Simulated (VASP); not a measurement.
**A VASP 6.6.1 single-point calculation on HfPbO3**

INCAR

```
NELM = 63
NBANDS = 29
LREAL = .FALSE.
LWAVE = .FALSE.
PREC = Single
ENCUT = 520
ISMEAR = -1
ISIF = 2
SIGMA = 0.02
IBRION = -1
NSW = 0
LASPH = .TRUE.
LCHARG = .FALSE.
EDIFF = 1E-9
GGA = PE
```

KPOINTS

```
KPOINTS created by Atomic Simulation Environment
0
Gamma
6 6 6
0 0 0
```

POSCAR

```
Pb Hf O
 1.0000000000000000
     4.1319958750674326    0.0000000000000000    0.0000000000000000
     0.0000000000000000    4.1319958750674326    0.0000000000000000
     0.0000000000000000    0.0000000000000000    4.1319958750674326
 Pb  Hf  O
   1   1   3
Cartesian
  0.0000000000000000 -0.0000000000000000  0.0000000000000000
  2.0659979375337159  2.0659979375337159  2.0659979375337159
  2.0659979375337159  2.0659979375337159  0.0000000000000000
  2.0659979375337159  0.0000000000000000  2.0659979375337159
  0.0000000000000000  2.0659979375337159  2.0659979375337159
```

The recommended PBE PAW datasets give the neutral cell 42 valence electrons.

Command

```
mpirun -np 1 vasp_std
```

OSZICAR

```
N       E                     dE             d eps       ncg     rms          rms(c)
DAV:   1     0.437031771030E+03    0.43703E+03   -0.21861E+04  1160   0.161E+03
DAV:   2     0.265192163911E+01   -0.43438E+03   -0.40927E+03  1265   0.451E+02
DAV:   3    -0.469887384087E+02   -0.49641E+02   -0.48523E+02  1410   0.151E+02
DAV:   4    -0.490663258212E+02   -0.20776E+01   -0.20657E+01  1418   0.308E+01
DAV:   5    -0.491283523865E+02   -0.62027E-01   -0.61996E-01  1493   0.551E+00    0.637E+01
DAV:   6    -0.413010508087E+02    0.78273E+01   -0.36223E+01  1454   0.365E+01    0.524E+01
DAV:   7    -0.411397953555E+02    0.16126E+00   -0.26038E+00  1332   0.940E+00    0.332E+01
DAV:   8    -0.410975130696E+02    0.42282E-01   -0.33096E-01  1540   0.604E+00    0.919E+00
DAV:   9    -0.410800627962E+02    0.17450E-01   -0.87592E-02  1495   0.203E+00    0.192E+00
DAV:  10    -0.410801304320E+02   -0.67636E-04   -0.29237E-03  1622   0.757E-01    0.760E-01
DAV:  11    -0.410803364287E+02   -0.20600E-03   -0.75831E-04  1661   0.303E-01    0.618E-02
DAV:  12    -0.410803372980E+02   -0.86929E-06   -0.92940E-05  1633   0.136E-01    0.276E-02
DAV:  13    -0.410803383573E+02   -0.10593E-05   -0.75173E-06  1653   0.319E-02    0.447E-03
DAV:  14    -0.410803384998E+02   -0.14245E-06   -0.90944E-07  1481   0.713E-03    0.680E-03
DAV:  15    -0.410803383731E+02    0.12668E-06   -0.19815E-07  1565   0.323E-03    0.130E-03
DAV:  16    -0.410803384063E+02   -0.33168E-07   -0.17330E-08  1652   0.112E-03    0.554E-04
DAV:  17    -0.410803384057E+02    0.59845E-09   -0.14206E-09   992   0.261E-04
   1 F= -.41080338E+02 E0= -.41080338E+02  d E =-.181022E-10
```

From OUTCAR

```
k-points           NKPTS =     20   k-points in BZ     NKDIM =     20   number of bands    NBANDS=     29

   NELECT =      42.0000    total number of electrons

   dimension x,y,z NGX =    32 NGY =   32 NGZ =   32
   dimension x,y,z NGXF=    32 NGYF=   32 NGZF=   32

  energy-cutoff  :      520.00
  volume of cell :       70.55
      direct lattice vectors                 reciprocal lattice vectors
     4.131995875  0.000000000  0.000000000     0.242013794  0.000000000  0.000000000
     0.000000000  4.131995875  0.000000000     0.000000000  0.242013794  0.000000000
     0.000000000  0.000000000  4.131995875     0.000000000  0.000000000  0.242013794

 k-points in reciprocal lattice and weights: KPOINTS created by Atomic Simulation Env
   0.00000000  0.00000000  0.00000000       0.005
   0.16666667  0.00000000  0.00000000       0.028
   0.33333333  0.00000000  0.00000000       0.028
   0.50000000  0.00000000  0.00000000       0.014
   0.16666667  0.16666667  0.00000000       0.056
   0.33333333  0.16666667  0.00000000       0.111
   0.50000000  0.16666667  0.00000000       0.056
   0.33333333  0.33333333  0.00000000       0.056
   ...

 E-fermi :   4.5959

 k-point     1 :       0.0000    0.0000    0.0000
  band No.  band energies     occupation
      1     -24.5304      2.00000
      2     -24.5304      2.00000
      3     -24.5304      2.00000
      4     -12.9711      2.00000
      5     -12.2769      2.00000
      6     -12.2769      2.00000
      7     -11.5386      2.00000
      8     -11.5386      2.00000
      9     -11.5386      2.00000
     10     -11.3900      2.00000
     11     -11.3900      2.00000
     12      -1.9991      2.00000
     13       1.4616      2.00000
     14       1.4616      2.00000
     15       1.4616      2.00000
     16       3.1558      2.00000
     17       3.1558      2.00000
     18       3.1558      2.00000
     19       3.6925      2.00000
     20       3.6925      2.00000
     21       3.6925      2.00000
     22       8.4170      0.00000
     23       8.4170      0.00000
     24       8.4170      0.00000
     25      10.7478      0.00000
     26      10.7478      0.00000
     27      10.7478      0.00000
     28      12.6712      0.00000
     29      12.6712      0.00000

 k-point     2 :       0.1667    0.0000    0.0000
  band No.  band energies     occupation
      1     -24.5680      2.00000
      2     -24.5294      2.00000
      3     -24.5294      2.00000
      4     -12.8526      2.00000
      5     -12.2380      2.00000
      6     -12.1595      2.00000
      7     -11.5438      2.00000
      8     -11.5438      2.00000
      9     -11.5380      2.00000
     10     -11.4312      2.00000
     11     -11.3653      2.00000
     12      -2.2501      2.00000
     13       1.5105      2.00000
     14       1.5105      2.00000
     15       1.5469      2.00000
     16       2.9643      2.00000
     17       2.9643      2.00000
     18       3.0935      2.00000
     19       3.1593      2.00000
     20       3.6443      2.00000
     21       3.6443      2.00000
     22       8.4304      0.00000
     23       8.9135      0.00000
     24       8.9135      0.00000
     25       9.4325      0.00000
     26      10.6605      0.00000
     27      10.6605      0.00000
     28      12.7780      0.00000
     29      13.6091      0.00000

 ...

  Total        1.1320375      1.1320375      1.1320375      0.0000000      0.0000000     -0.0000000
  in kB       25.7093901     25.7093901     25.7093901      0.0000000      0.0000000     -0.0000000
  external PRESSURE =      25.7093901 kB  Pullay stress =       0.0000000 kB

 POSITION                                       TOTAL-FORCE (eV/Angst)
 -----------------------------------------------------------------------------------
      0.00000      0.00000      0.00000         0.000000      0.000000      0.000000
      2.06600      2.06600      2.06600         0.000000      0.000000      0.000000
      2.06600      2.06600      0.00000         0.000000      0.000000      0.000000
      2.06600      0.00000      2.06600         0.000000      0.000000      0.000000
      0.00000      2.06600      2.06600         0.000000      0.000000      0.000000
 -----------------------------------------------------------------------------------
    total drift:                                0.000000     -0.000000      0.000000

  FREE ENERGIE OF THE ION-ELECTRON SYSTEM (eV)
  ---------------------------------------------------
  free  energy   TOTEN  =       -41.0803384057 eV

  energy  without entropy=      -41.0803384056  energy(sigma->0) =      -41.08033841
```

It converged. Results: gap between bands v and c on the k mesh 2.46 eV; least direct gap on the k mesh 2.48 eV; pressure 2.6 GPa. Band v is the last that the valence electrons fill when counted band by band, and c is the next.

On sound settings PBE gives a gap of 2.46 eV on its mesh and a pressure of 2.5 GPa for the intended cell.

The run took about 36 s on one core of a shared host (Intel Xeon Platinum 8488C) and held 0.15 GiB at most.
